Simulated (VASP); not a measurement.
# Cs2CrCl4 (P4/mmm) in VASP: single point with r2SCAN

Aim: the single point of Cs2CrCl4 with r2SCAN.

Program: VASP 6.6.1. These are calculated values, not measurements. Logs are shortened: lines on timing, memory, paths and dates and some standing lists are left out, and cuts for length are marked.

### 1 The cell of the first run

The structure is tetragonal, space group P4/mmm (No. 123). The conventional cell has a = 7.196 Å, b = 7.196 Å, c = 4.191 Å, α = 90.00°, β = 90.00°, γ = 90.00°. Cs (site symmetry mmm) has 8 Cl at 3.30 Å and 4 Cr at 4.16 Å and 2 Cs at 4.19 Å within 4.3 Å. Cr (site symmetry 4/mmm) has 4 Cl at 2.34 Å within 3.1 Å. Within 3.1 Å of Cl (site symmetry m2m) lie 1 Cr at 2.34 Å.

### 2 Single point, r2SCAN

The input, POSCAR:

```
Cs2CrCl4
1.0
    7.1956657700      0.0000000000      0.0000000000
    0.0000000000      7.1956657700      0.0000000000
    0.0000000000      0.0000000000      4.1906575400
Cs Cr Cl
2 1 4
Direct
    0.0000000000      0.5000000000      0.5000000000
    0.5000000000      0.0000000000      0.5000000000
    0.0000000000      0.0000000000      0.0000000000
    0.2300000000      0.2300000000      0.0000000000
    0.7700000000      0.2300000000      0.0000000000
    0.7700000000      0.7700000000      0.0000000000
    0.2300000000      0.7700000000      0.0000000000
```

The input, INCAR.step1:

```
SYSTEM = Cs2CrCl4
PREC = Accurate
ENCUT = 520
ISMEAR = -1
SIGMA = 0.1227
LREAL = .False.
LASPH = .True.
NELM = 100
NBANDS = 38
GGA = PE
ALGO = Normal
EDIFF = 1E-4
LWAVE = .True.
LCHARG = .False.
```

The input, INCAR.step2:

```
SYSTEM = Cs2CrCl4
PREC = Accurate
ENCUT = 520
EDIFF = 1E-6
ISMEAR = -1
SIGMA = 0.1227
LREAL = .False.
LASPH = .True.
NELM = 100
ALGO = Normal
ISIF = 2
LWAVE = .False.
LCHARG = .True.
METAGGA = R2SCAN
LMIXTAU = .True.
LELF = .True.
LVHAR = .True.
NBANDS = 38
ISTART = 1
```

The input, KPOINTS:

```
regular mesh
0
Gamma
  4 4 6
  0 0 0
```

Potentials or basis: VASP PAW PBE potentials, release 64 (Cs_sv, Cr_pv, Cl).

On the command line:

```bash
> cat potpaw_PBE.64/Cs_sv/POTCAR potpaw_PBE.64/Cr_pv/POTCAR potpaw_PBE.64/Cl/POTCAR > POTCAR
> cp INCAR.step1 INCAR
> mpirun -np 1 vasp_std > vasp.out
> cp INCAR.step2 INCAR
> mpirun -np 1 vasp_std > vasp.out
```

OUTCAR:

```text
SYSTEM = Cs2CrCl4
   PREC = Accurate
   ENCUT = 520
   EDIFF = 1E-6
   ISMEAR = -1
   LREAL = .False.
   LASPH = .True.
   NELM = 100
   ISIF = 2
   METAGGA = R2SCAN
   ISTART = 1

 ion  position               nearest neighbor table
   1  0.000  0.500  0.500-
   2  0.500  0.000  0.500-
   3  0.000  0.000  0.000-   4 2.34   5 2.34   6 2.34   7 2.34
   4  0.230  0.230  0.000-   3 2.34
   5  0.770  0.230  0.000-   3 2.34
   6  0.770  0.770  0.000-   3 2.34
   7  0.230  0.770  0.000-   3 2.34

  LATTYP: Found a simple tetragonal cell.
 ALAT       =     7.1956657700
 C/A-ratio  =     0.5823863523

  Lattice vectors:

 A1 = (   7.1956657700,   0.0000000000,   0.0000000000)
 A2 = (   0.0000000000,   7.1956657700,   0.0000000000)
 A3 = (   0.0000000000,   0.0000000000,   4.1906575400)

Analysis of symmetry for initial positions (statically):
=====================================================================
 Subroutine PRICEL returns:
 Original cell was already a primitive cell.

 Routine SETGRP: Setting up the symmetry group for a
 simple tetragonal supercell.

 Subroutine GETGRP returns: Found 16 space group operations
 (whereof 16 operations were pure point group operations)
 out of a pool of 16 trial point group operations.

The static configuration has the point symmetry D_4h.

Analysis of symmetry for dynamics (positions and initial velocities):
=====================================================================
 Subroutine PRICEL returns:
 Original cell was already a primitive cell.

 Routine SETGRP: Setting up the symmetry group for a
 simple tetragonal supercell.

 Subroutine GETGRP returns: Found 16 space group operations
 (whereof 16 operations were pure point group operations)
 out of a pool of 16 trial point group operations.

The dynamic configuration has the point symmetry D_4h.

 Subroutine INISYM returns: Found 16 space group operations
 (whereof 16 operations are pure point group operations),
 and found     1 'primitive' translations

----------------------------------------------------------------------------------------

                                     Primitive cell

  volume of cell :     216.9822

[... 96 lines left out ...]
   NELM   =    100;   NELMIN=  2; NELMDL=  0     # of ELM steps
   EDIFF  = 0.1E-05   stopping-criterion for ELM
   LREAL  =      F    real-space projection
   EDIFFG = 0.1E-04   stopping-criterion for IOM
   NSW    =      0    number of steps for IOM
   IBRION =     -1    ionic relax: 0-MD 1-quasi-New 2-CG
   NFREE  =      0    steps in history (QN), initial steepest desc. (CG)
   ISIF   =      2    stress and relaxation
   ISYM   =      2    0-nonsym 1-usesym 2-fastsym
   POTIM  = 0.5000    time-step for ionic-motion
   TEBEG  =    0.0;   TEEND  =   0.0 temperature during run
   PSTRESS=    0.0 pullay stress
   NELECT =      58.0000    total number of electrons
   NUPDOWN=      -1.0000    fix difference up-down
   EMIN   =  10.00;   EMAX   =-10.00  energy-range for DOS
   EFERMI =   0.00;   METHOD = LEGACY
   ISMEAR =    -1;   SIGMA  =   0.12  broadening in eV -4-tet -1-fermi 0-gaus
   EFERMI_NEDOS =   21; number of points for ismear=-14 and -15
   IALGO  =     38    algorithm
   IMIX   =      4    mixing-type and parameters
     AMIX     =   0.40;   BMIX     =  1.00
     AMIX_MAG =   1.60;   BMIX_MAG =  1.00
  volume/ion in A,a.u.               =      31.00       209.18
  Fermi-wavevector in a.u.,A,eV,Ry     =   1.054572  1.992852 15.131331  1.112121
  Thomas-Fermi vector in A             =   2.189737
   LORBIT       =      0    0 simple, 1 ext, 2 COOP (PROOUT), +10 PAW based schemes
   METAGGA = R2SCAN    functional components
   LHFCALC =     F    Hartree Fock is set to
   AEXX    =    0.0000 exact exchange contribution
   IVDW    =     0    specifies the selected vdW correction
   LEPSILON=     F    determine dielectric tensor
   LRPA    =     F    only Hartree local field effects (RPA)
 non-spin polarized calculation
  energy-cutoff  :      520.00
  volume of cell :      216.98
 maximum number of plane-waves:      5867
 NGX is ok and might be reduce to    54
   NGX = 27   NGY = 27   NGZ = 15

 number of electron      58.0000009 magnetization

 Free energy of the ion-electron system (eV)
  ---------------------------------------------------
  ext. energy  EPLUGINS =         0.00000000
  ---------------------------------------------------
  free energy    TOTEN  =       -98.83004225 eV

  energy without entropy =      -98.50872161  energy(sigma->0) =      -98.66938193

 E-fermi :   2.2749     XC(G=0):  -8.5673

 val. band max:        2.2167083511   @ k =   0.5000   0.5000   0.0000
 cond. band min:       2.4166675221   @ k =   0.5000   0.5000   0.5000
 fundamental gap:      0.1999591710
 Fermi energy:         2.2748871231

 k-point     1 :       0.0000    0.0000    0.0000
  band No.  band energies     occupation
      1     -42.6091      2.00000
      2     -42.5991      2.00000
      3     -42.5991      2.00000
      4     -19.6852      2.00000
      5     -19.6312      2.00000
      6     -14.4993      2.00000
[... 973 lines left out ...]
     37       8.0348      0.00000
     38       8.3989      0.00000

------------------------ aborting loop because EDIFF is reached ----------------------------------------

  FORCE on cell =-STRESS in cart. coord.  units (eV):
  Direction    XX          YY          ZZ          XY          YZ          ZX
  --------------------------------------------------------------------------------------
  -------------------------------------------------------------------------------------
  Total        2.8546744      2.8546744      6.1598871      0.0000000     -0.0000000      0.0000000
  in kB       21.0786610     21.0786610     45.4840575      0.0000000     -0.0000000      0.0000000
  external PRESSURE =      29.2137932 kB  Pullay stress =       0.0000000 kB

 VOLUME and BASIS-vectors are now :
 -----------------------------------------------------------------------------
  energy-cutoff  :      520.00
  volume of cell :      216.98
      direct lattice vectors                 reciprocal lattice vectors
     7.195665770  0.000000000  0.000000000     0.138972547  0.000000000  0.000000000
     0.000000000  7.195665770  0.000000000     0.000000000  0.138972547  0.000000000
     0.000000000  0.000000000  4.190657540     0.000000000  0.000000000  0.238626037

 POSITION                                       TOTAL-FORCE (eV/Angst)
 -----------------------------------------------------------------------------------
      0.00000      3.59783      2.09533         0.000000      0.000000     -0.000000
      3.59783      0.00000      2.09533         0.000000      0.000000     -0.000000
      0.00000      0.00000      0.00000         0.000000      0.000000     -0.000000
      1.65500      1.65500      0.00000        -0.401341     -0.401341     -0.000000
      5.54066      1.65500      0.00000         0.401341     -0.401341     -0.000000
      5.54066      5.54066      0.00000         0.401341      0.401341     -0.000000
      1.65500      5.54066      0.00000        -0.401341      0.401341      0.000000
 -----------------------------------------------------------------------------------
    total drift:                                0.000000     -0.000000     -0.000000

  FREE ENERGIE OF THE ION-ELECTRON SYSTEM (eV)
  ---------------------------------------------------
  free  energy   TOTEN  =       -98.8300422513 eV

  energy  without entropy=      -98.5087216075  energy(sigma->0) =      -98.66938193
```

Wall time 13 min (1 thread of Intel Xeon Platinum 8259CL at 2.50GHz (Skylake/Cascade Lake), shared host); peak memory 0.43 GiB.

Results:

```
Free energy            : -98.8300 eV
Pressure               : 2.9 GPa
Largest force          : 0.568 eV/Å
Band gap on the k mesh : 0.20 eV (least direct gap 0.26 eV)
```

Forces on the atoms (eV/Å):
```
Cs   0.000  0.000  0.000
Cs   0.000  0.000  0.000
Cr   0.000  0.000  0.000
Cl  -0.401 -0.401  0.000
Cl   0.401 -0.401  0.000
Cl   0.401  0.401  0.000
Cl  -0.401  0.401  0.000
```

Caveat: semilocal functionals underestimate gaps, and a narrow one can read as zero; the PAW data sets were made with another functional, which shifts forces and pressure a little; spin-orbit coupling is left out, which moves the levels of the heavy elements; the run has no spin polarisation. Spin polarisation is off, so any magnetic state and its effect on volume and gap are missing.
